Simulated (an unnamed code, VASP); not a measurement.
**ZnSe in two plane-wave programs**

One calculation is typed for both programs; each brings its own data sets and cutoff. How far apart do they land? The cell is taken from a series of runs on this material, whose earlier steps may have relaxed or scaled it; both programs get it as it stands.

Program: the unnamed code. Level of theory: plane waves, with VASP 6.6.1 beside it; zone-centre phonons at PBEsol. Results are calculated unless marked as measured.

### 1. Set-up

The cell holds 2 atoms: 1 Zn and 1 Se. Its edges and angles: a = 3.951 Å, b = 4.011 Å, c = 24.200 Å, α = 90.0°, β = 90.0°, γ = 119.5°. Vacuum lies along c.

### 2. VASP: zone-centre phonons, PBEsol

Second derivatives magnify differences that forces hide, and they need a tight electronic threshold.

Lines of VASP's logs that name or quote its potential files are left out.

Contents of INCAR:

```
SYSTEM = ZnSe
PREC = Accurate
ENCUT = 500
EDIFF = 1E-08
NELM = 120
ISMEAR = 0
SIGMA = 0.01
LREAL = .FALSE.
ALGO = Normal
GGA = PS
NBANDS = 15
LORBIT = 11
LWAVE = .FALSE.
LCHARG = .FALSE.
ISIF = 2
IBRION = 8
LASPH = .TRUE.
GGA_COMPAT = .FALSE.
EFERMI = MIDGAP
NELMDL = -8
KPAR = 2
```

Contents of POSCAR:

```
ZnSe
1.0
    3.9507823548      0.0000000000      0.0000000000
   -1.9753911774      3.4913039634      0.0000000000
    0.0000000000      0.0000000000     24.2000000000
Zn Se
1 1
Direct
    0.3347517697      0.6695035395      0.4191260843
    0.6652482302      0.3304964605      0.4073201967
```

Contents of KPOINTS:

```
Automatic mesh
0
Gamma
9 9 1
0 0 0
```

The projector-augmented-wave data sets are Zn and Se (PBE family, release 64).

Launch:

```console
$ mpirun -np 2 vasp_std
```

Numbers of over 12 decimals in the logs are rounded to 6 here.

The log of the run:

```text
[banner, memory and clock lines left out]
running    2 mpi-ranks, on    1 nodes
 distrk:  each k-point on    1 cores,    2 groups
 distr:  one band on    1 cores,    1 groups

 POSCAR found type information on POSCAR ZnSe
 POSCAR found :  2 types and       2 ions
|                                                                             |
|               ----> ADVICE to this user running VASP <----                  |
|                                                                             |
|     You enforced a specific xc type in the INCAR file but a different       |
|     [... a line on the potential file left out ...]
|     I HOPE YOU KNOW WHAT YOU ARE DOING!                                     |
|                                                                             |

 LDA part: xc-table for (Slater+PW92), standard interpolation
 POSCAR, INCAR and KPOINTS ok, starting setup
 FFT: planning ... GRIDC
 FFT: planning ... GRID_SOFT
 FFT: planning ... GRID
 WAVECAR not read
 entering main loop
       N       E                     dE             d eps       ncg     rms          rms(c)
DAV:   1     0.950417163071E+02    0.95042E+02   -0.59707E+03   750   0.810E+02
DAV:   2     0.480062784227E+01   -0.90241E+02   -0.86254E+02   982   0.180E+02
DAV:   3    -0.626814599688E+01   -0.11069E+02   -0.11012E+02   877   0.614E+01
DAV:   4    -0.659151663976E+01   -0.32337E+00   -0.32291E+00   974   0.114E+01
DAV:   5    -0.659668403311E+01   -0.51674E-02   -0.51670E-02   876   0.132E+00
DAV:   6    -0.659678785646E+01   -0.10382E-03   -0.10382E-03   960   0.204E-01
DAV:   7    -0.659679042425E+01   -0.25678E-05   -0.25677E-05   988   0.320E-02
DAV:   8    -0.659679049951E+01   -0.75256E-07   -0.75234E-07  1002   0.576E-03    0.518E+00
DAV:   9    -0.616207757256E+01    0.43471E+00   -0.11670E+00  1165   0.304E+01    0.387E+00
DAV:  10    -0.613635170920E+01    0.25726E-01   -0.45732E-01  1030   0.491E+00    0.144E+00
DAV:  11    -0.613476714505E+01    0.15846E-02   -0.98906E-03   960   0.946E-01    0.316E-01
DAV:  12    -0.613435110759E+01    0.41604E-03   -0.36657E-03  1023   0.752E-01    0.850E-02
DAV:  13    -0.613447579308E+01   -0.12469E-03   -0.51061E-04   993   0.358E-01    0.453E-02
DAV:  14    -0.613452222654E+01   -0.46433E-04   -0.20760E-04   988   0.145E-01    0.141E-02
[...]
DAV:  21    -0.613481733863E+01   -0.16872E-04   -0.48164E-07   813   0.231E-03    0.600E-04
DAV:  22    -0.613481885702E+01   -0.15184E-05   -0.14096E-08   851   0.802E-04    0.331E-04
DAV:  23    -0.613482231330E+01   -0.34563E-05   -0.11372E-07   821   0.924E-04    0.120E-04
DAV:  24    -0.613482274684E+01   -0.43354E-06   -0.39559E-09   823   0.329E-04    0.806E-05
DAV:  25    -0.613482352900E+01   -0.78216E-06   -0.25685E-08   732   0.328E-04    0.750E-05
DAV:  26    -0.613482360391E+01   -0.74914E-07    0.19213E-10   788   0.870E-05    0.533E-05
DAV:  27    -0.613482368610E+01   -0.82184E-07   -0.68355E-10   697   0.115E-04    0.294E-05
DAV:  28    -0.613482369512E+01   -0.90229E-08    0.82263E-10   732   0.559E-05
   1 F= -.61348237E+01 E0= -.61348237E+01  d E =0.000000E+00
 Linear response reoptimize wavefunctions to high precision
DAV:   1    -0.613482370618E+01   -0.11055E-07    0.76514E-10   676   0.385E-05
DAV:   2    -0.613482370616E+01    0.16371E-10    0.92812E-10   662   0.137E-05
 Linear response DOF=           6
 Linear response progress:
  Degree of freedom:   1/  6
       N       E                     dE             d eps       ncg     rms          rms(c)
RMM:   1    -0.211812126173E+00   -0.21181E+00   -0.10144E-02  1776   0.199E+00
RMM:   2    -0.210357785639E+00    0.14543E-02   -0.29127E-03  1889   0.411E-01    0.114E-01
RMM:   3    -0.210161713521E+00    0.19607E-03   -0.10528E-04  2034   0.686E-02    0.693E-02
RMM:   4    -0.209900774601E+00    0.26094E-03   -0.25519E-05  2259   0.350E-02    0.273E-03
RMM:   5    -0.209911873130E+00   -0.11099E-04   -0.99519E-07  2333   0.651E-03    0.165E-03
RMM:   6    -0.209922445784E+00   -0.10573E-04   -0.34838E-07  2461   0.311E-03    0.336E-04
RMM:   7    -0.209921252784E+00    0.11930E-05   -0.21684E-08  2437   0.672E-04    0.156E-04
RMM:   8    -0.209919737130E+00    0.15157E-05   -0.10779E-08  2378   0.464E-04    0.290E-05
RMM:   9    -0.209919814867E+00   -0.77737E-07   -0.14339E-09  2425   0.105E-04    0.112E-05
RMM:  10    -0.209919890787E+00   -0.75920E-07   -0.58644E-11  2372   0.512E-05    0.269E-06
RMM:  11    -0.209919886262E+00    0.45257E-08   -0.21619E-10  2367   0.301E-05    0.132E-06
 first order change of Fermi-energy   0.21744E-04
 force on displaced ion       1 direction 1 : -10.384   0.001  -0.001
 Linear response progress:
  Degree of freedom:   2/  6
       N       E                     dE             d eps       ncg     rms          rms(c)
RMM:   1    -0.212039686270E+00   -0.21204E+00   -0.11009E-02  1086   0.198E+00
RMM:   2    -0.210532390232E+00    0.15073E-02   -0.30075E-03  1146   0.413E-01    0.115E-01
RMM:   3    -0.210339478461E+00    0.19291E-03   -0.94681E-05  1229   0.671E-02    0.696E-02
RMM:   4    -0.210084641213E+00    0.25484E-03   -0.24239E-05  1390   0.339E-02    0.264E-03
RMM:   5    -0.210094599848E+00   -0.99586E-05   -0.75252E-07  1427   0.621E-03    0.162E-03
RMM:   6    -0.210104728453E+00   -0.10129E-04   -0.26957E-07  1511   0.292E-03    0.326E-04
[...]
RMM:   1    -0.218454601026E+00   -0.21845E+00    0.83441E-03  1038   0.224E+00
RMM:   2    -0.218343196398E+00    0.11140E-03   -0.15762E-03  1138   0.269E-01    0.654E-02
RMM:   3    -0.218081649592E+00    0.26155E-03   -0.69820E-05  1235   0.666E-02    0.422E-02
RMM:   4    -0.217775465251E+00    0.30618E-03   -0.54050E-05  1381   0.514E-02    0.564E-03
RMM:   5    -0.217773609769E+00    0.18555E-05   -0.31078E-06  1365   0.134E-02    0.332E-03
RMM:   6    -0.217788802635E+00   -0.15193E-04   -0.16716E-06  1411   0.673E-03    0.102E-03
RMM:   7    -0.217783661348E+00    0.51413E-05   -0.15360E-07  1376   0.211E-03    0.757E-04
RMM:   8    -0.217787675158E+00   -0.40138E-05   -0.56139E-07  1389   0.279E-03    0.416E-04
RMM:   9    -0.217789590619E+00   -0.19155E-05   -0.49179E-08  1364   0.759E-04    0.292E-04
RMM:  10    -0.217794175248E+00   -0.45846E-05   -0.23972E-07  1395   0.115E-03    0.123E-04
RMM:  11    -0.217794572397E+00   -0.39715E-06   -0.27970E-08  1552   0.382E-04    0.805E-05
RMM:  12    -0.217794833923E+00   -0.26153E-06   -0.39790E-08  1460   0.423E-04    0.441E-05
RMM:  13    -0.217794454085E+00    0.37984E-06   -0.10416E-08  1452   0.200E-04    0.213E-05
RMM:  14    -0.217794307996E+00    0.14609E-06   -0.35339E-09  1459   0.136E-04    0.139E-05
RMM:  15    -0.217794433177E+00   -0.12518E-06   -0.71224E-10  1450   0.776E-05    0.710E-06
RMM:  16    -0.217794454903E+00   -0.21726E-07   -0.29059E-10  1491   0.534E-05    0.312E-06
RMM:  17    -0.217794460849E+00   -0.59458E-08   -0.16800E-10  1453   0.387E-05    0.238E-06
 first order change of Fermi-energy   0.70103E+00
 force on displaced ion       1 direction 3 :  -0.000   0.012  -0.598
 Linear response progress:
  Degree of freedom:   4/  6
       N       E                     dE             d eps       ncg     rms          rms(c)
RMM:   1    -0.821577104807E-01   -0.82158E-01    0.12868E-01  3027   0.183E+00
RMM:   2    -0.816827169464E-01    0.47499E-03   -0.43514E-03  2047   0.572E-01    0.148E-01
RMM:   3    -0.819677589102E-01   -0.28504E-03   -0.39534E-04  2069   0.138E-01    0.802E-02
RMM:   4    -0.823350514818E-01   -0.36729E-03   -0.10638E-04  2239   0.582E-02    0.106E-02
RMM:   5    -0.823495516647E-01   -0.14500E-04   -0.47045E-06  2315   0.147E-02    0.531E-03
RMM:   6    -0.823396530884E-01    0.98986E-05   -0.59856E-07  2377   0.439E-03    0.200E-03
RMM:   7    -0.823419767236E-01   -0.23236E-05   -0.11968E-07  2258   0.139E-03    0.481E-04
RMM:   8    -0.823460129854E-01   -0.40363E-05   -0.25819E-08  2369   0.638E-04    0.845E-05
RMM:   9    -0.823465092499E-01   -0.49626E-06    0.17634E-09  2375   0.241E-04    0.227E-05
RMM:  10    -0.823465659537E-01   -0.56704E-07    0.16719E-09  2324   0.674E-05    0.865E-06
RMM:  11    -0.823466502207E-01   -0.84267E-07   -0.17597E-10  2292   0.415E-05    0.784E-06
RMM:  12    -0.823466402029E-01    0.10018E-07    0.71642E-10  2257   0.264E-05    0.765E-07
RMM:  13    -0.823466463393E-01   -0.61364E-08    0.36569E-10  2198   0.220E-05    0.312E-07
 first order change of Fermi-energy  -0.43243E-04
 force on displaced ion       2 direction 1 : -10.440   0.000  -0.001
 Linear response progress:
  Degree of freedom:   5/  6
       N       E                     dE             d eps       ncg     rms          rms(c)
RMM:   1    -0.825931167827E-01   -0.82593E-01    0.13149E-01  1823   0.184E+00
RMM:   2    -0.821370583010E-01    0.45606E-03   -0.45260E-03  1253   0.574E-01    0.151E-01
RMM:   3    -0.823865305792E-01   -0.24947E-03   -0.39097E-04  1243   0.138E-01    0.807E-02
RMM:   4    -0.827571685844E-01   -0.37064E-03   -0.12061E-04  1364   0.600E-02    0.113E-02
RMM:   5    -0.827713483956E-01   -0.14180E-04   -0.51091E-06  1399   0.156E-02    0.558E-03
RMM:   6    -0.827599427321E-01    0.11406E-04   -0.72951E-07  1420   0.457E-03    0.227E-03
RMM:   7    -0.827617405638E-01   -0.17978E-05   -0.10774E-07  1356   0.147E-03    0.514E-04
RMM:   8    -0.827657969965E-01   -0.40564E-05   -0.45026E-08  1413   0.633E-04    0.106E-04
RMM:   9    -0.827664862018E-01   -0.68921E-06   -0.16639E-08  1441   0.250E-04    0.413E-05
RMM:  10    -0.827665003645E-01   -0.14163E-07   -0.48630E-09  1288   0.988E-05    0.110E-05
RMM:  11    -0.827665956877E-01   -0.95323E-07   -0.18861E-09  1437   0.427E-05    0.779E-06
RMM:  12    -0.827665838903E-01    0.11797E-07   -0.24595E-09  1403   0.274E-05    0.214E-06
RMM:  13    -0.827665970996E-01   -0.13209E-07   -0.22924E-09  1351   0.230E-05    0.132E-06
RMM:  14    -0.827665890522E-01    0.80474E-08   -0.17703E-09  1349   0.226E-05    0.230E-06
 first order change of Fermi-energy  -0.10503E+01
 force on displaced ion       2 direction 2 :   0.000 -10.501  -0.025
 Linear response progress:
  Degree of freedom:   6/  6
       N       E                     dE             d eps       ncg     rms          rms(c)
RMM:   1    -0.111979793591E+00   -0.11198E+00    0.93357E-02  1771   0.140E+00
RMM:   2    -0.111850096548E+00    0.12970E-03   -0.14452E-03  1205   0.301E-01    0.604E-02
RMM:   3    -0.111920314153E+00   -0.70218E-04   -0.13307E-04  1389   0.794E-02    0.377E-02
RMM:   4    -0.112017484347E+00   -0.97170E-04   -0.59373E-05  1480   0.395E-02    0.122E-02
RMM:   5    -0.112010554361E+00    0.69300E-05   -0.25338E-06  1296   0.131E-02    0.523E-03
RMM:   6    -0.112000531226E+00    0.10023E-04   -0.61669E-07  1401   0.623E-03    0.123E-03
RMM:   7    -0.111995683172E+00    0.48481E-05   -0.17424E-07  1457   0.178E-03    0.490E-04
RMM:   8    -0.111994252675E+00    0.14305E-05   -0.87658E-08  1413   0.927E-04    0.366E-04
RMM:   9    -0.111988119491E+00    0.61332E-05   -0.19103E-07  1360   0.120E-03    0.184E-04
RMM:  10    -0.111987149741E+00    0.96975E-06   -0.39260E-08  1364   0.538E-04    0.139E-04
RMM:  11    -0.111987096130E+00    0.53611E-07   -0.43749E-08  1398   0.485E-04    0.567E-05
RMM:  12    -0.111987266034E+00   -0.16990E-06   -0.20404E-08  1441   0.272E-04    0.418E-05
RMM:  13    -0.111987215774E+00    0.50261E-07   -0.60754E-09  1507   0.139E-04    0.146E-05
RMM:  14    -0.111987135102E+00    0.80672E-07   -0.18385E-09  1486   0.794E-05    0.108E-05
RMM:  15    -0.111987206063E+00   -0.70961E-07   -0.79745E-10  1519   0.541E-05    0.758E-06
RMM:  16    -0.111987216088E+00   -0.10025E-07   -0.35073E-10  1495   0.316E-05    0.377E-06
RMM:  17    -0.111987224623E+00   -0.85351E-08   -0.30340E-10  1438   0.261E-05    0.324E-06
 first order change of Fermi-energy  -0.70067E+00
 force on displaced ion       2 direction 3 :   0.000  -0.022  -0.562
 Linear response finished
```

Parts of OUTCAR (step 2):

```text
ion  position               nearest neighbor table
   1  0.335  0.670  0.419-   2 2.32   2 2.32   2 2.33
   2  0.665  0.330  0.407-   1 2.32   1 2.32   1 2.33

  LATTYP: Found a base centered orthorhombic cell.
 ALAT       =     3.9507823548
 B/A-ratio  =     1.7673987833
 C/A-ratio  =     6.1253690603

 Subroutine GETGRP returns: Found  2 space group operations
 (whereof  2 operations were pure point group operations)

The static configuration has the point symmetry C_1h.

 Found     25 irreducible k-points:

   k-points           NKPTS =     25   k-points in BZ     NKDIM =     25   number of bands    NBANDS=     15

   dimension x,y,z NGX =    30 NGY =   30 NGZ =  180
   dimension x,y,z NGXF=    60 NGYF=   60 NGZF=  360

   ENCUT  =  500.0 eV  36.75 Ry    6.06 a.u.   7.20  7.31 44.12*2*pi/ulx,y,z

   NELECT =      18.0000    total number of electrons

 k-points in reciprocal lattice and weights: Automatic mesh
   0.00000000  0.00000000  0.00000000       0.012
   0.11111111 -0.00000000  0.00000000       0.049
   0.22222222 -0.00000000  0.00000000       0.049
   0.33333333 -0.00000000  0.00000000       0.049
   0.44444444 -0.00000000  0.00000000       0.049
   0.00000000  0.11111111  0.00000000       0.025
   0.11111111  0.11111111  0.00000000       0.049
   0.22222222  0.11111111  0.00000000       0.049
   0.33333333  0.11111111  0.00000000       0.049
[...]
0.00000000  0.44444444  0.00000000       0.025
   0.11111111  0.44444444  0.00000000       0.025

 average (electrostatic) potential at core
       1 -43.1726       2 -61.7556

  Total        0.8884589      0.4366806     -0.0002500      0.0000000      0.0000579      0.0000000
  in kB        4.2644380      2.0959860     -0.0012000      0.0000000      0.0002778      0.0000000
  external PRESSURE =       2.1197413 kB  Pullay stress =       0.0000000 kB

  energy-cutoff  :      500.00
  volume of cell :      333.80
      direct lattice vectors                 reciprocal lattice vectors
     3.950782355  0.000000000  0.000000000     0.253114424  0.143212967  0.000000000
    -1.975391177  3.491303963  0.000000000     0.000000000  0.286425934  0.000000000
     0.000000000  0.000000000 24.200000000     0.000000000  0.000000000  0.041322314

 POSITION                                       TOTAL-FORCE (eV/Angst)
 -----------------------------------------------------------------------------------
     -0.00000      2.33744     10.14285         0.000000      0.000128      0.015046
      1.97539      1.15386      9.85715         0.000000     -0.000128     -0.015046
 -----------------------------------------------------------------------------------
    total drift:                               -0.000002      0.000266      0.000405

 Eigenvectors and eigenvalues of the dynamical matrix
 ----------------------------------------------------

   1 f  =    8.473195 THz    53.238656 2PiTHz  282.635369 cm-1    35.042304 meV
             X         Y         Z           dx          dy          dz
     -0.000000  2.337440 10.142851    -0.000000    0.739785   -0.000229
      1.975391  1.153864  9.857149     0.000000   -0.672843   -0.000901

   2 f  =    8.433602 THz    52.989882 2PiTHz  281.314671 cm-1    34.878558 meV
             X         Y         Z           dx          dy          dz
     -0.000000  2.337440 10.142851     0.738708    0.000000    0.000000
      1.975391  1.153864  9.857149    -0.674025   -0.000000   -0.000000

   3 f  =    1.994196 THz    12.529905 2PiTHz   66.519228 cm-1     8.247329 meV
             X         Y         Z           dx          dy          dz
     -0.000000  2.337440 10.142851     0.000000    0.010867   -0.749618
      1.975391  1.153864  9.857149     0.000000    0.011317    0.661684

   4 f/i=    0.003316 THz     0.020834 2PiTHz    0.110602 cm-1     0.013713 meV
             X         Y         Z           dx          dy          dz
     -0.000000  2.337440 10.142851     0.000000    0.473387    0.478902
      1.975391  1.153864  9.857149     0.000000    0.519618    0.525884

   5 f/i=    0.011131 THz     0.069938 2PiTHz    0.371289 cm-1     0.046034 meV
             X         Y         Z           dx          dy          dz
     -0.000000  2.337440 10.142851     0.674025   -0.000000   -0.000000
      1.975391  1.153864  9.857149     0.738708   -0.000000   -0.000000

   6 f/i=    0.043988 THz     0.276387 2PiTHz    1.467294 cm-1     0.181921 meV
             X         Y         Z           dx          dy          dz
     -0.000000  2.337440 10.142851     0.000000   -0.478021    0.456864
      1.975391  1.153864  9.857149     0.000000   -0.526452    0.534434

 ELASTIC MODULI CONTR FROM IONIC RELAXATION (kBar)
 Direction    XX          YY          ZZ          XY          YZ          ZX
 --------------------------------------------------------------------------------
 XX        -105.5507     -9.4266     -3.7039      0.0000    -12.8610      0.0000
 YY          -9.4266    -93.9302     -4.2040     -0.0000     11.6420     -0.0000
 ZZ          -3.7039     -4.2040     -0.2911     -0.0000      0.0809     -0.0000
 XY           0.0000     -0.0000     -0.0000    -46.8487      0.0000    -14.3944
 YZ         -12.8610     11.6420      0.0809      0.0000     -3.3246      0.0000
 ZX           0.0000     -0.0000     -0.0000    -14.3944      0.0000     -4.4227
 --------------------------------------------------------------------------------
```

The gap is read on the k-mesh alone, so it is an upper bound where the band edges lie off the mesh. Energies printed during the response cycles are not total energies of the cell. The PAW data sets were made with PBE, which is usual practice but a small mismatch for other functionals.

(Continued in part 2 of 2.)

[Lines on the potential files, build, host, timing and source positions are cut from VASP's logs without a mark.]

[Logs are printed without paths, hosts, clocks, repeated set-up lines and the standing remarks that a program may print on its own settings, such as how far it seeks lower states.]

[Hosts, paths, dates, database ids (printed as entryN), source tags and the programs' standing remarks are cut or masked in the printed files.]
